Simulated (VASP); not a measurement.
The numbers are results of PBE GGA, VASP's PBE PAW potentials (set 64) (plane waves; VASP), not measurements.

A VASP calculation is set up with these files.

**KPOINTS**
```
Automatic mesh
0
G
 1 1 1
0 0 0
```

INCAR:
```
LASPH  =  .TRUE.   # aspherical one-centre terms
ALGO  =  Fast   # Davidson, then RMM-DIIS
SYMPREC  =  1E-4
LCHARG  =  .FALSE.
LREAL  =  Auto   # projection in real space or not
ISMEAR  =  0
LWAVE  =  .FALSE.
LVHAR  =  .TRUE.
LORBIT  =  11
SIGMA  =  0.05   # width (eV)
NELM  =  100   # most electronic steps
SYSTEM  =  Ga108As108
EDIFF  =  1E-6   # SCF stop (eV)
LMAXMIX  =  4   # l cut-off of mixed one-centre charges
ENCUT  =  400   # plane-wave cut-off (eV)
PREC  =  Normal
GGA  =  PE
NELMIN  =  4
```

### POSCAR
```
Ga108As108
17.2833160
  0.9999999787   0.0000000000   0.0000000000
  0.0000000000   0.9999999787   0.0000000000
  0.0000000000   0.0000000000   0.9999999787
Ga As
108 108
Cartesian
  0.6666669858   0.0000000000   0.0000000000
  0.8333329822   0.1666669964   0.0000000000
  0.8333329822   0.0000000000   0.1666669964
  0.3333329929   0.0000000000   0.0000000000
  0.4999999893   0.1666669964   0.0000000000
  0.6666669858   0.3333329929   0.0000000000
  0.8333329822   0.4999999893   0.0000000000
  0.4999999893   0.0000000000   0.1666669964
  0.6666669858   0.1666669964   0.1666669964
  0.8333329822   0.3333329929   0.1666669964
  0.6666669858   0.0000000000   0.3333329929
  0.8333329822   0.1666669964   0.3333329929
  0.8333329822   0.0000000000   0.4999999893
  0.0000000000   0.0000000000   0.0000000000
  0.1666669964   0.1666669964   0.0000000000
  0.3333329929   0.3333329929   0.0000000000
  0.4999999893   0.4999999893   0.0000000000
  0.6666669858   0.6666669858   0.0000000000
  0.8333329822   0.8333329822   0.0000000000
  0.1666669964   0.0000000000   0.1666669964
  0.3333329929   0.1666669964   0.1666669964
  0.4999999893   0.3333329929   0.1666669964
  0.6666669858   0.4999999893   0.1666669964
  0.8333329822   0.6666669858   0.1666669964
  0.3333329929   0.0000000000   0.3333329929
  0.4999999893   0.1666669964   0.3333329929
  0.6666669858   0.3333329929   0.3333329929
  0.8333329822   0.4999999893   0.3333329929
  0.4999999893   0.0000000000   0.4999999893
  0.6666669858   0.1666669964   0.4999999893
  0.8333329822   0.3333329929   0.4999999893
  0.6666669858   0.0000000000   0.6666669858
  0.8333329822   0.1666669964   0.6666669858
  0.8333329822   0.0000000000   0.8333329822
  0.0000000000   0.3333329929   0.0000000000
  0.1666669964   0.4999999893   0.0000000000
  0.3333329929   0.6666669858   0.0000000000
  0.4999999893   0.8333329822   0.0000000000
  0.0000000000   0.1666669964   0.1666669964
  0.1666669964   0.3333329929   0.1666669964
  0.3333329929   0.4999999893   0.1666669964
  0.4999999893   0.6666669858   0.1666669964
  0.6666669858   0.8333329822   0.1666669964
  0.0000000000   0.0000000000   0.3333329929
  0.1666669964   0.1666669964   0.3333329929
  0.3333329929   0.3333329929   0.3333329929
  0.4999999893   0.4999999893   0.3333329929
  0.6666669858   0.6666669858   0.3333329929
  0.8333329822   0.8333329822   0.3333329929
  0.1666669964   0.0000000000   0.4999999893
  0.3333329929   0.1666669964   0.4999999893
  0.4999999893   0.3333329929   0.4999999893
  0.6666669858   0.4999999893   0.4999999893
  0.8333329822   0.6666669858   0.4999999893
  0.3333329929   0.0000000000   0.6666669858
  0.4999999893   0.1666669964   0.6666669858
  0.6666669858   0.3333329929   0.6666669858
  0.8333329822   0.4999999893   0.6666669858
  0.4999999893   0.0000000000   0.8333329822
  0.6666669858   0.1666669964   0.8333329822
  0.8333329822   0.3333329929   0.8333329822
  0.0000000000   0.6666669858   0.0000000000
  0.1666669964   0.8333329822   0.0000000000
  0.0000000000   0.4999999893   0.1666669964
  0.1666669964   0.6666669858   0.1666669964
  0.3333329929   0.8333329822   0.1666669964
  0.0000000000   0.3333329929   0.3333329929
  0.1666669964   0.4999999893   0.3333329929
  0.3333329929   0.6666669858   0.3333329929
  0.4999999893   0.8333329822   0.3333329929
  0.0000000000   0.1666669964   0.4999999893
  0.1666669964   0.3333329929   0.4999999893
  0.3333329929   0.4999999893   0.4999999893
  0.4999999893   0.6666669858   0.4999999893
  0.6666669858   0.8333329822   0.4999999893
  0.0000000000   0.0000000000   0.6666669858
  0.1666669964   0.1666669964   0.6666669858
  0.3333329929   0.3333329929   0.6666669858
  0.4999999893   0.4999999893   0.6666669858
  0.6666669858   0.6666669858   0.6666669858
  0.8333329822   0.8333329822   0.6666669858
  0.1666669964   0.0000000000   0.8333329822
  0.3333329929   0.1666669964   0.8333329822
  0.4999999893   0.3333329929   0.8333329822
  0.6666669858   0.4999999893   0.8333329822
  0.8333329822   0.6666669858   0.8333329822
  0.0000000000   0.8333329822   0.1666669964
  0.0000000000   0.6666669858   0.3333329929
  0.1666669964   0.8333329822   0.3333329929
  0.0000000000   0.4999999893   0.4999999893
  0.1666669964   0.6666669858   0.4999999893
  0.3333329929   0.8333329822   0.4999999893
  0.0000000000   0.3333329929   0.6666669858
  0.1666669964   0.4999999893   0.6666669858
  0.3333329929   0.6666669858   0.6666669858
  0.4999999893   0.8333329822   0.6666669858
  0.0000000000   0.1666669964   0.8333329822
  0.1666669964   0.3333329929   0.8333329822
  0.3333329929   0.4999999893   0.8333329822
  0.4999999893   0.6666669858   0.8333329822
  0.6666669858   0.8333329822   0.8333329822
  0.0000000000   0.8333329822   0.4999999893
  0.0000000000   0.6666669858   0.6666669858
  0.1666669964   0.8333329822   0.6666669858
  0.0000000000   0.4999999893   0.8333329822
  0.1666669964   0.6666669858   0.8333329822
  0.3333329929   0.8333329822   0.8333329822
  0.0000000000   0.8333329822   0.8333329822
  0.7499999840   0.0833329982   0.0833329982
  0.9166669805   0.2499999947   0.0833329982
  0.9166669805   0.0833329982   0.2499999947
  0.4166669911   0.0833329982   0.0833329982
  0.5833329876   0.2499999947   0.0833329982
  0.7499999840   0.4166669911   0.0833329982
  0.9166669805   0.5833329876   0.0833329982
  0.5833329876   0.0833329982   0.2499999947
  0.7499999840   0.2499999947   0.2499999947
  0.9166669805   0.4166669911   0.2499999947
  0.7499999840   0.0833329982   0.4166669911
  0.9166669805   0.2499999947   0.4166669911
  0.9166669805   0.0833329982   0.5833329876
  0.0833329982   0.0833329982   0.0833329982
  0.2499999947   0.2499999947   0.0833329982
  0.4166669911   0.4166669911   0.0833329982
  0.5833329876   0.5833329876   0.0833329982
  0.7499999840   0.7499999840   0.0833329982
  0.9166669805   0.9166669805   0.0833329982
  0.2499999947   0.0833329982   0.2499999947
  0.4166669911   0.2499999947   0.2499999947
  0.5833329876   0.4166669911   0.2499999947
  0.7499999840   0.5833329876   0.2499999947
  0.9166669805   0.7499999840   0.2499999947
  0.4166669911   0.0833329982   0.4166669911
  0.5833329876   0.2499999947   0.4166669911
  0.7499999840   0.4166669911   0.4166669911
  0.9166669805   0.5833329876   0.4166669911
  0.5833329876   0.0833329982   0.5833329876
  0.7499999840   0.2499999947   0.5833329876
  0.9166669805   0.4166669911   0.5833329876
  0.7499999840   0.0833329982   0.7499999840
  0.9166669805   0.2499999947   0.7499999840
  0.9166669805   0.0833329982   0.9166669805
  0.0833329982   0.4166669911   0.0833329982
  0.2499999947   0.5833329876   0.0833329982
  0.4166669911   0.7499999840   0.0833329982
  0.5833329876   0.9166669805   0.0833329982
  0.0833329982   0.2499999947   0.2499999947
  0.2499999947   0.4166669911   0.2499999947
  0.4166669911   0.5833329876   0.2499999947
  0.5833329876   0.7499999840   0.2499999947
  0.7499999840   0.9166669805   0.2499999947
  0.0833329982   0.0833329982   0.4166669911
  0.2499999947   0.2499999947   0.4166669911
  0.4166669911   0.4166669911   0.4166669911
  0.5833329876   0.5833329876   0.4166669911
  0.7499999840   0.7499999840   0.4166669911
  0.9166669805   0.9166669805   0.4166669911
  0.2499999947   0.0833329982   0.5833329876
  0.4166669911   0.2499999947   0.5833329876
  0.5833329876   0.4166669911   0.5833329876
  0.7499999840   0.5833329876   0.5833329876
  0.9166669805   0.7499999840   0.5833329876
  0.4166669911   0.0833329982   0.7499999840
  0.5833329876   0.2499999947   0.7499999840
  0.7499999840   0.4166669911   0.7499999840
  0.9166669805   0.5833329876   0.7499999840
  0.5833329876   0.0833329982   0.9166669805
  0.7499999840   0.2499999947   0.9166669805
  0.9166669805   0.4166669911   0.9166669805
  0.0833329982   0.7499999840   0.0833329982
  0.2499999947   0.9166669805   0.0833329982
  0.0833329982   0.5833329876   0.2499999947
  0.2499999947   0.7499999840   0.2499999947
  0.4166669911   0.9166669805   0.2499999947
  0.0833329982   0.4166669911   0.4166669911
  0.2499999947   0.5833329876   0.4166669911
  0.4166669911   0.7499999840   0.4166669911
  0.5833329876   0.9166669805   0.4166669911
  0.0833329982   0.2499999947   0.5833329876
  0.2499999947   0.4166669911   0.5833329876
  0.4166669911   0.5833329876   0.5833329876
  0.5833329876   0.7499999840   0.5833329876
  0.7499999840   0.9166669805   0.5833329876
  0.0833329982   0.0833329982   0.7499999840
  0.2499999947   0.2499999947   0.7499999840
  0.4166669911   0.4166669911   0.7499999840
  0.5833329876   0.5833329876   0.7499999840
  0.7499999840   0.7499999840   0.7499999840
  0.9166669805   0.9166669805   0.7499999840
  0.2499999947   0.0833329982   0.9166669805
  0.4166669911   0.2499999947   0.9166669805
  0.5833329876   0.4166669911   0.9166669805
  0.7499999840   0.5833329876   0.9166669805
  0.9166669805   0.7499999840   0.9166669805
  0.0833329982   0.9166669805   0.2499999947
  0.0833329982   0.7499999840   0.4166669911
  0.2499999947   0.9166669805   0.4166669911
  0.0833329982   0.5833329876   0.5833329876
  0.2499999947   0.7499999840   0.5833329876
  0.4166669911   0.9166669805   0.5833329876
  0.0833329982   0.4166669911   0.7499999840
  0.2499999947   0.5833329876   0.7499999840
  0.4166669911   0.7499999840   0.7499999840
  0.5833329876   0.9166669805   0.7499999840
  0.0833329982   0.2499999947   0.9166669805
  0.2499999947   0.4166669911   0.9166669805
  0.4166669911   0.5833329876   0.9166669805
  0.5833329876   0.7499999840   0.9166669805
  0.7499999840   0.9166669805   0.9166669805
  0.0833329982   0.9166669805   0.5833329876
  0.0833329982   0.7499999840   0.7499999840
  0.2499999947   0.9166669805   0.7499999840
  0.0833329982   0.5833329876   0.9166669805
  0.2499999947   0.7499999840   0.9166669805
  0.4166669911   0.9166669805   0.9166669805
  0.0833329982   0.9166669805   0.9166669805
```

POTCAR, in this order: Ga As (PBE.64 set). Program: vasp_gam. Read from the step before: WAVECAR.

Q: What will the output report for the number of irreducible k-points (NKPTS), largest plane-wave count, number of space-group operations, FFT grid (NGX, NGY, NGZ)?

A: 
- number of irreducible k-points (NKPTS): 1
- largest plane-wave count: 46943
- number of space-group operations: 24
- FFT grid (NGX, NGY, NGZ): 90 × 90 × 90

The cell is a supercell, built from GaAs (zinc blende).
